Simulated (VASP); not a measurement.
**CSeO: structure and properties in VASP**

Aim: relax CSeO, then compute properties on the relaxed cell. The steps: rough relaxation of the start cell, relaxing cell and atoms (LDA), second relaxation, single point with fields (LDA), band structure (LDA), total and projected DOS (LDA), dielectric tensor and Born charges (LDA), independent-particle dielectric function (LDA) and bands along the symmetry lines (r2SCAN). The cell is invented: it takes the structure of a Materials Project entry for CSO (space group 8 there), with some of its atoms replaced by other elements, volume scaled by an estimate. It may not be a known or stable phase. The atoms of the start are displaced at random from the sites of a Cm cell.

Main program and level: VASP 6.6.1; LDA; plane waves and PAW (Se, O, C), in the first sound run; inputs show where later runs differ.

## (1) The structure

Before any relaxation, the start is as follows. The structure is triclinic, space group P1 (No. 1). Conventional cell: a = 4.314 Å, b = 4.536 Å, c = 4.536 Å, α = 108.73°, β = 97.34°, γ = 97.34°. Se has 1 C at 1.61 Å nearest. Nearest to O lie 1 C at 1.17 Å. Nearest to C lie 1 O at 1.17 Å and 1 Se at 1.61 Å. It derives from CSO. It takes the structure of a Materials Project entry for CSO (space group 8 there), with some of its atoms replaced by other elements, volume scaled by an estimate. Farther neighbours and most contacts between anions are not listed.

Structure file:

```
Se O C
1.0
     2.64300   -3.68685    0.00000
     2.64300    3.68685    0.00000
    -0.94613    0.00000    4.20897
Se O C
1 1 1
Cartesian
  0.6907 -0.0115 4.1829
  3.7159 -0.0018 1.8214
  2.8346 0.0054 1.0443
```

## (2) Rough relaxation of the start cell

The start is only an estimate, so a cheap relaxation brings it near a minimum before any careful run. LDA, the lowest rung, knows the local density alone.

The input, INCAR:

```
SYSTEM = CSeO
PREC = Normal
ENCUT = 520
EDIFF = 1E-05
NELM = 60
ISMEAR = -1
SIGMA = 0.05
LREAL = .FALSE.
ALGO = Fast
GGA = CA
NBANDS = 14
LORBIT = 11
LWAVE = .FALSE.
LCHARG = .FALSE.
IBRION = 2
NSW = 40
ISIF = 3
EDIFFG = -0.04
```

The input, POSCAR:

```
CSeO
1.0
    2.6430030000     -3.6868500000      0.0000000000
    2.6430030000      3.6868500000      0.0000000000
   -0.9461280000      0.0000000000      4.2089650000
Se O C
1 1 1
Direct
    0.3101060000      0.3069990000      0.9937990000
    0.7806660000      0.7801910000      0.4327330000
    0.5799280000      0.5813910000      0.2481160000
```

The input, KPOINTS:

```
Automatic mesh
0
Gamma
4 4 4
0 0 0
```

PAW data sets: Se, O and C (LDA family, release 64).

Run with:

```sh
$ mpirun -np 1 vasp_std
```

The log of the run:

```text
[banner, memory and clock lines left out]
running    1 mpi-ranks, on    1 nodes
[...]
LDA part: xc-table for (Slater(with rela. corr.)+CA(PZ))
 , standard interpolation
 POSCAR, INCAR and KPOINTS ok, starting setup
[...]
entering main loop
       N       E                     dE             d eps       ncg     rms          rms(c)
DAV:   1     0.878668371974E+02    0.87867E+02   -0.68801E+03  1008   0.939E+02
DAV:   2    -0.134329339865E+02   -0.10130E+03   -0.94761E+02  1424   0.200E+02
DAV:   3    -0.214854775713E+02   -0.80525E+01   -0.79901E+01  1158   0.630E+01
DAV:   4    -0.215770677968E+02   -0.91590E-01   -0.91546E-01  1224   0.812E+00
[...]
RMM:  11    -0.200560125277E+02    0.14754E-03   -0.71573E-04  1008   0.227E-01    0.492E-02
RMM:  12    -0.200560320507E+02   -0.19523E-04   -0.18985E-04  1008   0.106E-01    0.187E-02
RMM:  13    -0.200560334256E+02   -0.13750E-05   -0.51437E-05   935   0.549E-02
   1 F= -.20056033E+02 E0= -.20056033E+02  d E =-.200560E+02
[... from here on, the cycles between the ionic steps are left out ...]
   2 F= -.17467838E+02 E0= -.17467835E+02  d E =0.258820E+01
   4 F= -.20176948E+02 E0= -.20176948E+02  d E =-.120914E+00
   7 F= -.19378466E+02 E0= -.19378466E+02  d E =0.850222E+00
  10 F= -.20245594E+02 E0= -.20245594E+02  d E =-.169059E-01
  13 F= -.20255717E+02 E0= -.20255717E+02  d E =-.881562E-03
  16 F= -.20272519E+02 E0= -.20272519E+02  d E =-.176837E-01
  19 F= -.20301229E+02 E0= -.20301229E+02  d E =-.463543E-02
  22 F= -.20314310E+02 E0= -.20314310E+02  d E =-.177157E-01
  25 F= -.20342343E+02 E0= -.20342343E+02  d E =-.124121E-01
  28 F= -.20346442E+02 E0= -.20346442E+02  d E =-.137430E-02
  31 F= -.20352311E+02 E0= -.20352311E+02  d E =-.486061E-02
  34 F= -.20355649E+02 E0= -.20355649E+02  d E =-.178671E-02
  37 F= -.20357008E+02 E0= -.20357008E+02  d E =-.669134E-03
  39 F= -.20359383E+02 E0= -.20359383E+02  d E =-.237595E-02
  40 F= -.20362035E+02 E0= -.20362035E+02  d E =-.502787E-02
[...]
opt :   2.6485  next Energy=   -20.363654 (dE=-0.665E-02)
```

The job ended after 3.4 min (1 MPI rank of Intel Xeon Platinum 8488C (Sapphire Rapids), shared host; peak memory 0.17 GiB).

Lines that name or quote the potential files are left out of all logs, and their timing lines are given in words.

OUTCAR, selected parts (step 2):

```text
 k-point     1 :       0.0000    0.0000    0.0000
  band No.  band energies     occupation
    ...
      4      -5.7219      2.00000
      5      -5.6839      2.00000
      6      -4.9540      2.00000
      7      -0.9521      2.00000
      8      -0.8938      2.00000
      9       2.9068      0.00000
     10       2.9793      0.00000
     11       3.8802      0.00000
     12       7.1105      0.00000
     13      10.3930      0.00000
    ...

  Total        0.2653359     -0.3269268      0.1101753      0.0022877     -0.0014050      0.2289112
  in kB        6.7845172     -8.3593694      2.8171307      0.0584963     -0.0359255      5.8531543
  external PRESSURE =       0.4140928 kB  Pullay stress =       0.0000000 kB

 POSITION                                       TOTAL-FORCE (eV/Angst)
 -----------------------------------------------------------------------------------
      0.63838     -0.01489      3.75869        -0.139364      0.067192     -0.130839
      3.63186     -0.00713      1.79164         0.100101      0.075358      0.130132
      2.74696      0.01123      1.03076         0.039264     -0.142549      0.000707
 -----------------------------------------------------------------------------------
    total drift:                                0.001373     -0.001215      0.001688

  FREE ENERGIE OF THE ION-ELECTRON SYSTEM (eV)
  ---------------------------------------------------
  free  energy   TOTEN  =       -20.3620353722 eV

  energy  without entropy=      -20.3620353722  energy(sigma->0) =      -20.36203537

[... 19 further parts left out ...]
[key lines of the parts left out:]
E-fermi :   0.4603
```

The relaxation used up its NSW steps before forces and stress met EDIFFG.

The next step goes on from the cell that it reached.

## (3) Relaxing cell and atoms (LDA)

Properties are meant for the cell that this level of theory prefers, so cell and atoms are relaxed first (ISIF = 3) until forces and stress are small; EDIFFG sets the threshold.

The input, INCAR:

```
SYSTEM = CSeO
PREC = Accurate
ENCUT = 520
EDIFF = 1E-06
NELM = 100
ISMEAR = -1
SIGMA = 0.05
LREAL = .FALSE.
ALGO = Normal
GGA = CA
NBANDS = 14
LORBIT = 11
LWAVE = .FALSE.
LCHARG = .FALSE.
IBRION = 2
NSW = 60
ISIF = 3
EDIFFG = -0.01
```

The input, POSCAR:

```
CSeO
1.0
    2.5215401045     -3.2192290857      0.0422973638
    2.5199137964      3.2180528474      0.0398839986
   -0.8361298532     -0.0012008223      3.8478999926
Se O C
1 1 1
Direct
    0.2896921146      0.2855319423      0.9706720297
    0.7956847419      0.7939271926      0.4486395006
    0.5853231435      0.5891218651      0.2553364696
```

The input, KPOINTS:

```
Automatic mesh
0
Gamma
7 7 7
0 0 0
```

Run with:

```sh
$ mpirun -np 1 vasp_std
```

The log of the run:

```text
[... set-up lines as in an earlier step ...]
 entering main loop
       N       E                     dE             d eps       ncg     rms          rms(c)
DAV:   1     0.734579372149E+02    0.73458E+02   -0.71929E+03  4816   0.969E+02
DAV:   2    -0.158214456812E+02   -0.89279E+02   -0.83605E+02  6380   0.201E+02
DAV:   3    -0.214891183483E+02   -0.56677E+01   -0.56314E+01  5800   0.552E+01
DAV:   4    -0.215409765959E+02   -0.51858E-01   -0.51844E-01  5884   0.632E+00
DAV:   5    -0.215416732705E+02   -0.69667E-03   -0.69666E-03  5854   0.697E-01    0.101E+01
DAV:   6    -0.205458860633E+02    0.99579E+00   -0.27805E+00  5044   0.179E+01    0.511E+00
DAV:   7    -0.203865222134E+02    0.15936E+00   -0.32673E-01  5356   0.633E+00    0.327E+00
DAV:   8    -0.203518926018E+02    0.34630E-01   -0.14034E-01  5662   0.266E+00    0.616E-01
DAV:   9    -0.203482437765E+02    0.36488E-02   -0.46169E-03  5824   0.757E-01    0.221E-01
DAV:  10    -0.203479704043E+02    0.27337E-03   -0.27522E-03  5398   0.348E-01    0.716E-02
DAV:  11    -0.203479289658E+02    0.41438E-04   -0.15690E-04  5866   0.129E-01    0.207E-02
DAV:  12    -0.203479324799E+02   -0.35140E-05   -0.29613E-05  5296   0.419E-02    0.861E-03
DAV:  13    -0.203479334356E+02   -0.95578E-06   -0.34538E-06  5938   0.130E-02
   1 F= -.20347933E+02 E0= -.20347933E+02  d E =-.203479E+02
 curvature:   0.00 expect dE= 0.000E+00 dE for cont linesearch  0.000E+00
 trial: gam= 0.00000 g(F)=  0.541E-02 g(S)=  0.584E-02 ort = 0.000E+00 (trialstep = 0.100E+01)
 search vector abs. value=  0.112E-01
 bond charge predicted
       N       E                     dE             d eps       ncg     rms          rms(c)
DAV:   1    -0.203425016496E+02    0.54308E-02   -0.11704E+00  4822   0.925E+00    0.902E-01
DAV:   2    -0.203328413992E+02    0.96603E-02   -0.34008E-02  6256   0.169E+00    0.363E-01
DAV:   3    -0.203304706407E+02    0.23708E-02   -0.40658E-03  5404   0.489E-01    0.193E-01
DAV:   4    -0.203297573545E+02    0.71329E-03   -0.12545E-03  6310   0.273E-01    0.624E-02
DAV:   5    -0.203297175792E+02    0.39775E-04   -0.61663E-05  5578   0.738E-02    0.242E-02
DAV:   6    -0.203297135227E+02    0.40565E-05   -0.20346E-05  5878   0.324E-02    0.634E-03
DAV:   7    -0.203297134697E+02    0.53013E-07   -0.11412E-06  3518   0.102E-02
   2 F= -.20329713E+02 E0= -.20329713E+02  d E =0.182200E-01
[... from here on, the cycles between the ionic steps are left out ...]
   3 F= -.20348968E+02 E0= -.20348968E+02  d E =-.103502E-02
   4 F= -.20347181E+02 E0= -.20347181E+02  d E =0.178732E-02
   5 F= -.20349954E+02 E0= -.20349954E+02  d E =-.985340E-03
   6 F= -.20352177E+02 E0= -.20352177E+02  d E =-.222336E-02
   7 F= -.20354771E+02 E0= -.20354771E+02  d E =-.481742E-02
   8 F= -.20355601E+02 E0= -.20355601E+02  d E =-.830078E-03
   9 F= -.20356146E+02 E0= -.20356146E+02  d E =-.137510E-02
  10 F= -.20356298E+02 E0= -.20356298E+02  d E =-.151788E-03
  11 F= -.20356728E+02 E0= -.20356728E+02  d E =-.581304E-03
  12 F= -.20357471E+02 E0= -.20357471E+02  d E =-.132516E-02
  13 F= -.20358486E+02 E0= -.20358486E+02  d E =-.233951E-02
  14 F= -.20358526E+02 E0= -.20358526E+02  d E =-.237982E-02
  15 F= -.20358848E+02 E0= -.20358848E+02  d E =-.270172E-02
  16 F= -.20359368E+02 E0= -.20359368E+02  d E =-.520242E-03
  17 F= -.20360065E+02 E0= -.20360065E+02  d E =-.121725E-02
  18 F= -.20360225E+02 E0= -.20360225E+02  d E =-.159261E-03
  19 F= -.20360645E+02 E0= -.20360645E+02  d E =-.580007E-03
  20 F= -.20361231E+02 E0= -.20361231E+02  d E =-.116587E-02
  21 F= -.20361389E+02 E0= -.20361389E+02  d E =-.132325E-02
  22 F= -.20361488E+02 E0= -.20361488E+02  d E =-.142251E-02
  23 F= -.20361579E+02 E0= -.20361579E+02  d E =-.908411E-04
  24 F= -.20361625E+02 E0= -.20361625E+02  d E =-.137000E-03
  25 F= -.20361752E+02 E0= -.20361752E+02  d E =-.127191E-03
  26 F= -.20361773E+02 E0= -.20361773E+02  d E =-.147850E-03
  27 F= -.20361812E+02 E0= -.20361812E+02  d E =-.391053E-04
  28 F= -.20361922E+02 E0= -.20361922E+02  d E =-.149400E-03
  29 F= -.20362111E+02 E0= -.20362111E+02  d E =-.338422E-03
  30 F= -.20362371E+02 E0= -.20362371E+02  d E =-.597868E-03
  31 F= -.20362391E+02 E0= -.20362391E+02  d E =-.618585E-03
  32 F= -.20362459E+02 E0= -.20362459E+02  d E =-.686272E-03
  33 F= -.20362514E+02 E0= -.20362514E+02  d E =-.547107E-04
  34 F= -.20362552E+02 E0= -.20362552E+02  d E =-.930252E-04
  35 F= -.20362597E+02 E0= -.20362597E+02  d E =-.445883E-04
  36 F= -.20362702E+02 E0= -.20362702E+02  d E =-.149730E-03
  37 F= -.20362784E+02 E0= -.20362784E+02  d E =-.231927E-03
  38 F= -.20362819E+02 E0= -.20362819E+02  d E =-.350577E-04
  39 F= -.20362826E+02 E0= -.20362826E+02  d E =-.421574E-04
  40 F= -.20362869E+02 E0= -.20362869E+02  d E =-.433958E-04
  41 F= -.20362900E+02 E0= -.20362900E+02  d E =-.736728E-04
  42 F= -.20362921E+02 E0= -.20362921E+02  d E =-.217768E-04
  43 F= -.20362922E+02 E0= -.20362922E+02  d E =-.224950E-04
  44 F= -.20362950E+02 E0= -.20362950E+02  d E =-.275951E-04
  45 F= -.20362953E+02 E0= -.20362953E+02  d E =-.310436E-04
  46 F= -.20362976E+02 E0= -.20362976E+02  d E =-.226109E-04
  47 F= -.20362984E+02 E0= -.20362984E+02  d E =-.310033E-04
  48 F= -.20363004E+02 E0= -.20363004E+02  d E =-.202535E-04
  49 F= -.20363012E+02 E0= -.20363012E+02  d E =-.275664E-04
  50 F= -.20363037E+02 E0= -.20363037E+02  d E =-.252395E-04
  51 F= -.20363056E+02 E0= -.20363056E+02  d E =-.438500E-04
  52 F= -.20363072E+02 E0= -.20363072E+02  d E =-.165697E-04
  53 F= -.20363086E+02 E0= -.20363086E+02  d E =-.302750E-04
  54 F= -.20363097E+02 E0= -.20363097E+02  d E =-.113550E-04
  55 F= -.20363113E+02 E0= -.20363113E+02  d E =-.272653E-04
  56 F= -.20363125E+02 E0= -.20363125E+02  d E =-.117442E-04
  57 F= -.20363127E+02 E0= -.20363127E+02  d E =-.140817E-04
  58 F= -.20363136E+02 E0= -.20363136E+02  d E =-.883947E-05
  59 F= -.20363140E+02 E0= -.20363140E+02  d E =-.128690E-04
 curvature:  -1.22 expect dE=-0.206E-04 dE for cont linesearch -0.482E-09
 trial: gam=-0.00044 g(F)=  0.155E-04 g(S)=  0.138E-05 ort = 0.634E-06 (trialstep = 0.139E+00)
 search vector abs. value=  0.169E-04
 bond charge predicted
       N       E                     dE             d eps       ncg     rms          rms(c)
DAV:   1    -0.203631422970E+02   -0.13468E-05   -0.28319E-05  4816   0.436E-02    0.259E-03
DAV:   2    -0.203631422810E+02    0.15939E-07   -0.46643E-07  2648   0.627E-03
  60 F= -.20363142E+02 E0= -.20363142E+02  d E =-.213265E-05
 ZBRENT: can't locate minimum, use default step
 trial-energy change:   -0.000002  1 .order   -0.000002   -0.000002   -0.000002
 step:   0.5541(harm=  0.8609)  dis= 0.00027  next Energy=   -20.363147 (dE=-0.726E-05)
 reached required accuracy - stopping structural energy minimisation
```

Wall time 29 min (1 MPI rank); peak memory 0.31 GiB.

OUTCAR, selected parts (step 3):

```text
  LATTYP: Found a triclinic cell.
 ALAT       =     3.9376958905
 B/A-ratio  =     1.5261077255
 C/A-ratio  =     1.4617411801
 COS(alpha) =     0.0239551428
 COS(beta)  =     0.5120842644
 COS(gamma) =     0.7373187214

The static configuration has the point symmetry C_1 .

 Found    172 irreducible k-points:

   k-points           NKPTS =    172   k-points in BZ     NKDIM =    172   number of bands    NBANDS=     14

   dimension x,y,z NGX =    30 NGY =   30 NGZ =   30
   dimension x,y,z NGXF=    60 NGYF=   60 NGZF=   60

   ENCUT  =  520.0 eV  38.22 Ry    6.18 a.u.   7.60  7.60  7.32*2*pi/ulx,y,z

   NELECT =      16.0000    total number of electrons

 E-fermi :   0.8727

 k-point     1 :       0.0000    0.0000    0.0000
  band No.  band energies     occupation
    ...
      4      -5.2896      2.00000
      5      -5.2879      2.00000
      6      -4.5385      2.00000
      7      -0.5203      2.00000
      8      -0.5155      2.00000
      9       3.2010      0.00000
     10       3.2213      0.00000
     11       4.3506      0.00000
     12       7.6697      0.00000
     13      10.9728      0.00000
    ...

 k-point     2 :       0.1429    0.0000    0.0000
  band No.  band energies     occupation
    ...
      4      -5.3906      2.00000
      5      -5.2915      2.00000
      6      -4.7144      2.00000
      7      -0.7785      2.00000
      8      -0.4688      2.00000
      9       3.2626      0.00000
     10       3.4363      0.00000
     11       4.8837      0.00000
     12       7.6551      0.00000
     13      10.5311      0.00000
    ...

  Total        0.0050587      0.0052025     -0.0011178     -0.0000214      0.0005984      0.0078798
  in kB        0.1371721      0.1410721     -0.0303103     -0.0005812      0.0162266      0.2136708
  external PRESSURE =       0.0826446 kB  Pullay stress =       0.0000000 kB

  energy-cutoff  :      520.00
  volume of cell :       59.09
      direct lattice vectors                 reciprocal lattice vectors
     2.576921079 -2.978426856  0.006534600     0.193926426 -0.167863181  0.045710256
     2.577041980  2.978757735  0.005845673     0.193904867  0.167865883  0.045712796
    -0.906763993 -0.000087330  3.846638723    -0.000624113  0.000030060  0.259820106

 POSITION                                       TOTAL-FORCE (eV/Angst)
 -----------------------------------------------------------------------------------
      0.63406     -0.00172      3.69021         0.003541     -0.003551      0.007573
      3.65723     -0.00148      1.78107        -0.001778     -0.004167     -0.006974
      2.79546     -0.00270      0.99116        -0.001764      0.007718     -0.000599
 -----------------------------------------------------------------------------------
    total drift:                               -0.000286     -0.000128      0.000067

  FREE ENERGIE OF THE ION-ELECTRON SYSTEM (eV)
  ---------------------------------------------------
  free  energy   TOTEN  =       -20.3631422810 eV

  energy  without entropy=      -20.3631422810  energy(sigma->0) =      -20.36314228

 reached required accuracy - stopping structural energy minimisation

 total charge
# of ion       s       p       d       tot
------------------------------------------
    1        1.491   2.344   0.084   3.919
    2        1.594   3.529   0.000   5.124
    3        0.912   1.652   0.000   2.564
--------------------------------------------------
tot          3.997   7.526   0.084  11.607

[... 1 part as in an earlier step ...]

[... 7 further parts left out ...]
```

The gap is read on the k-mesh alone, so it is an upper bound where the band edges lie off the mesh, and a coarse mesh can show a gap where there is none.

The steps of the relaxation (22 of 60):

| step | energy less that of the first step (eV) | largest force (eV/Å) | pressure (GPa) | volume (Å³) |
| --- | --- | --- | --- | --- |
| 1 | 0.0000 | 0.2183 | 0.16 | 62.66 |
| 4 | 0.0008 | 1.0026 | -0.39 | 62.32 |
| 7 | -0.0068 | 0.1284 | -0.17 | 61.28 |
| 9 | -0.0082 | 0.4494 | 0.09 | 60.52 |
| 12 | -0.0095 | 0.3599 | -0.05 | 60.10 |
| 15 | -0.0109 | 0.2349 | -0.39 | 59.08 |
| 18 | -0.0123 | 0.1159 | 0.18 | 58.41 |
| 21 | -0.0135 | 0.1125 | -0.02 | 58.14 |
| 23 | -0.0136 | 0.0677 | 0.33 | 58.17 |
| 26 | -0.0138 | 0.1576 | 0.07 | 58.32 |
| 29 | -0.0142 | 0.1056 | 0.06 | 58.51 |
| 32 | -0.0145 | 0.0739 | 0.07 | 58.97 |
| 35 | -0.0147 | 0.0799 | -0.09 | 59.18 |
| 38 | -0.0149 | 0.0397 | -0.08 | 59.59 |
| 40 | -0.0149 | 0.0334 | -0.09 | 59.66 |
| 43 | -0.0150 | 0.0273 | -0.11 | 59.73 |
| 46 | -0.0150 | 0.0161 | -0.08 | 59.67 |
| 49 | -0.0151 | 0.0318 | -0.02 | 59.55 |
| 52 | -0.0151 | 0.0361 | -0.06 | 59.37 |
| 54 | -0.0152 | 0.0328 | -0.02 | 59.26 |
| 57 | -0.0152 | 0.0275 | 0.04 | 59.13 |
| 60 | -0.0152 | 0.0091 | 0.01 | 59.09 |

| cell as run | before | after | change |
| --- | --- | --- | --- |
| a (Å) | 4.089 | 3.938 | -3.7 % |
| b (Å) | 4.087 | 3.939 | -3.6 % |
| c (Å) | 3.938 | 3.952 | +0.4 % |
| α (°) | 96.99 | 98.55 | +1.6 % |
| β (°) | 96.93 | 98.54 | +1.7 % |
| γ (°) | 103.86 | 98.27 | -5.4 % |
| volume (Å³/atom) | 20.89 | 19.70 | -5.7 % |

The atoms that moved most (Å, as changes of fractional coordinates times the final cell):

| atom | dx | dy | dz | length |
| --- | --- | --- | --- | --- |
| Se1 | 0.032 | 0.011 | -0.047 | 0.058 |
| O2 | -0.032 | 0.004 | 0.045 | 0.056 |
| C3 | 0.000 | -0.014 | 0.002 | 0.014 |

Final coordinates:

```xyz
3
Lattice="2.5769 -2.9784 0.0065 2.5770 2.9788 0.0058 -0.9068 -0.0001 3.8466" Properties=species:S:1:pos:R:3 pbc="T T T"
Se    0.6341   -0.0017    3.6902
O     3.6572   -0.0015    1.7811
C     2.7955   -0.0027    0.9912
```

This step gave:

* electrons: 16
* bands: 14
* irreducible k-points: 172
* symmetry operations: 1
* free energy (TOTEN): -20.36 eV
* Fermi energy: 0.8727 eV
* pressure: 0.008264 GPa
* metallic, judged on the points sampled: no
* valence top at k: 0, 0, 0.4286
* conduction bottom at k: 0, 0, 0
* least direct gap at k: 0, 0, 0
* SCF cycles over all ionic steps: 332
* gap on the k-mesh: 3.448 eV
* least direct gap on the k-mesh: 3.716 eV

It ends with a largest force of 0.009 eV/Å and a pressure of 0.01 GPa.

[end of part 1 of 5]

[Lines on the potential files, build, host, timing and source positions are cut from VASP's logs without a mark.]

[Logs are printed without paths, hosts, clocks, repeated set-up lines and the standing remarks that a program may print on its own settings, such as how far it seeks lower states.]

[Hosts, paths, dates, database ids (printed as entryN), source tags and the programs' standing remarks are cut or masked in the printed files.]

[A measured line is paired with the nearest computed mode of its activity, which favours agreement.]

[In band tables of VASP the shares of atoms and orbitals are scaled to a sum of 1 inside the atoms' spheres.]
